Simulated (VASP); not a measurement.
A 63-atom supercell of GaAs (zinc blende) holds As vacancy in charge state +0. It is computed twice, with the total moment held at 1 and at 3 μB, each time with the atoms fixed at positions from a PBE relaxation of their own. Computed with HSE06 screened hybrid, VASP's PBE PAW potentials (set 64) (plane waves; VASP 6.6.1). Settings: PREC = Normal, LREAL = Auto, ISYM = 0, EDIFF = 1E-5, 400 eV cut-off, 1×1×1 Γ-centred mesh, Gaussian smearing of 0.050 eV, potentials Ga As.

The supercell is sampled at Γ alone, which is coarse: total energies, pressure and levels can be off, energies of defects by several tenths of an eV.

Problem. Which spin state lies lower, and by how much?

Solution. The state with 1 μB lies lower, by 1.54 eV.

The cell is a supercell with a defect, built from GaAs (zinc blende). The cell's shape and the atoms' positions come from PBE; nothing was relaxed with HSE06.
